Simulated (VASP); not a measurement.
Calculation: RPBE GGA, VASP's PBE PAW potentials (set 64) (plane waves; VASP 6.6.1).

Input for VASP

File KPOINTS:
```
Automatic mesh
0
Gamma
9 9 9
0 0 0
```

**INCAR**
```
# general
SYSTEM =As
PREC   =Accurate
ENCUT  =520
LREAL  =F
LASPH  =T

# electronic loop
EDIFF  =1E-7
NELM   =100
ALGO   =Normal
LMAXMIX=4

# smearing
ISMEAR =-5

# functional
GGA    =RP

# ions
ISIF   =2

# output
LWAVE  =F
LCHARG =T
LORBIT =11
NEDOS  =601
```

POSCAR:
```
As
1
    6.8806727503    -1.8253426497     1.0207999561
    6.8806727503     1.8253426497     1.0207999561
    5.9482525372     0.0000000000     4.0417633334
As
2
Direct
  0.2004551902   0.2004551902   0.2004551899
  0.7995448098   0.7995448098   0.7995448101
```

POTCAR, in this order: As (PBE.64 set). Program: vasp_std.

Output

**OSZICAR**
```
       N       E                     dE             d eps       ncg     rms          rms(c)
DAV:   1     0.422778025708E+02    0.42278E+02   -0.39281E+03  1530   0.860E+02
DAV:   2    -0.635425514207E+01   -0.48632E+02   -0.47708E+02  2239   0.121E+02
DAV:   3    -0.879416071626E+01   -0.24399E+01   -0.24357E+01  2051   0.344E+01
DAV:   4    -0.881542676612E+01   -0.21266E-01   -0.21258E-01  1894   0.345E+00
DAV:   5    -0.881555224612E+01   -0.12548E-03   -0.12548E-03  1860   0.246E-01    0.323E+00
DAV:   6    -0.879343423092E+01    0.22118E-01   -0.13661E-02  1634   0.842E-01    0.195E+00
DAV:   7    -0.878012498049E+01    0.13309E-01   -0.34202E-02  1664   0.133E+00    0.133E-01
DAV:   8    -0.878067164245E+01   -0.54666E-03   -0.23897E-03  1698   0.365E-01    0.409E-02
DAV:   9    -0.878066432835E+01    0.73141E-05   -0.61315E-04  1774   0.216E-01    0.191E-02
DAV:  10    -0.878065992453E+01    0.44038E-05   -0.40976E-05  1612   0.615E-02    0.413E-03
DAV:  11    -0.878065821870E+01    0.17058E-05   -0.10502E-05  1634   0.330E-02    0.220E-03
DAV:  12    -0.878065858054E+01   -0.36184E-06   -0.27354E-07  1829   0.569E-03    0.601E-04
DAV:  13    -0.878065872425E+01   -0.14371E-06   -0.29581E-07  1551   0.627E-03    0.186E-04
DAV:  14    -0.878065872870E+01   -0.44441E-08   -0.55019E-09   986   0.777E-04
   1 F= -.87806587E+01 E0= -.87806587E+01  d E =0.000000E+00
```

**OUTCAR**
```
------------------------ aborting loop because EDIFF is reached ----------------------------------------
  FORCE on cell =-STRESS in cart. coord.  units (eV):
  Direction    XX          YY          ZZ          XY          YZ          ZX
  --------------------------------------------------------------------------------------
  Total        0.0162446     -0.0136346     -0.0107882      0.0000000      0.0000000      0.0092222
  in kB        0.3279622     -0.2752691     -0.2178024      0.0000000      0.0000000      0.1861873
  external PRESSURE =      -0.0550364 kB  Pullay stress =       0.0000000 kB
  volume of cell :       79.36
      direct lattice vectors                 reciprocal lattice vectors
     6.880672750 -1.825342650  1.020799956     0.092965071 -0.273921173 -0.136816451
     6.880672750  1.825342650  1.020799956     0.092965071  0.273921173 -0.136816451
     5.948252537  0.000000000  4.041763333    -0.046959078  0.000000000  0.316526315
 POSITION                                       TOTAL-FORCE (eV/Angst)
 -----------------------------------------------------------------------------------
      3.95089      0.00000      1.21944         0.000559      0.000000      0.000172
     15.75871      0.00000      4.86392        -0.000559      0.000000     -0.000172
 -----------------------------------------------------------------------------------
    total drift:                                0.000000      0.000000      0.000000
  FREE ENERGIE OF THE ION-ELECTRON SYSTEM (eV)
  ---------------------------------------------------
  free  energy   TOTEN  =        -8.7806587287 eV

  energy  without entropy=       -8.7806587287  energy(sigma->0) =       -8.78065873

 total charge

# of ion       s       p       d       tot
------------------------------------------
    1        1.291   1.360   0.039   2.690
    2        1.291   1.360   0.039   2.690
--------------------------------------------------
tot          2.582   2.720   0.077   5.379
```
(Selected blocks of OUTCAR.)

OUTCAR:
```
 val. band max:       -0.0235069543   @ k =   0.4444   0.4444   0.4444

 cond. band min:       1.6227223135   @ k =   0.3333  -0.0000   0.0000


 Fermi energy:         0.0043936925

 k-point     1 :       0.0000    0.0000    0.0000
  band No.  band energies     occupation
      1     -13.1878      2.00000
      2      -7.0028      2.00000
      3      -0.5626      2.00000
      4      -0.0239      2.00000
      5      -0.0239      2.00000
      6       2.0015      0.00000
      7       3.4521      0.00000
      8       3.4521      0.00000
      9       6.1062      0.00000

 k-point     2 :       0.1111    0.0000    0.0000
  band No.  band energies     occupation
      1     -13.0303      2.00000
      2      -7.0047      2.00000
      3      -1.2757      2.00000
      4      -0.4824      2.00000
      5      -0.3482      2.00000
      6       2.6034      0.00000
      7       3.5587      0.00000
      8       3.7809      0.00000
      9       6.2196      0.00000

 k-point     3 :       0.2222   -0.0000    0.0000
  band No.  band energies     occupation
      1     -12.5675      2.00000
      2      -7.1624      2.00000
      3      -2.7608      2.00000
      4      -0.9653      2.00000
      5      -0.3714      2.00000
      6       1.8808      0.00000
      7       4.2773      0.00000
      8       4.3923      0.00000
      9       6.4252      0.00000

 k-point     4 :       0.3333   -0.0000    0.0000
  band No.  band energies     occupation
      1     -11.8414      2.00000
      2      -7.8234      2.00000
      3      -3.3945      2.00000
      4      -1.4901      2.00000
      5      -0.6721      2.00000
      6       1.6227      0.00000
      7       3.8543      0.00000
      8       4.4744      0.00000
      9       6.6168      0.00000

 k-point     5 :       0.4444   -0.0000    0.0000
  band No.  band energies     occupation
      1     -11.0405      2.00000
      2      -8.7644      2.00000
      3      -3.2877      2.00000
...
```

The compound is As in the a7 structure. It was relaxed first, which changed the volume by +84 %: the layers drifted apart, as RPBE has no dispersion term to hold them. The output thus describes nearly isolated buckled sheets with a gap, not bulk grey arsenic, which is a semimetal.
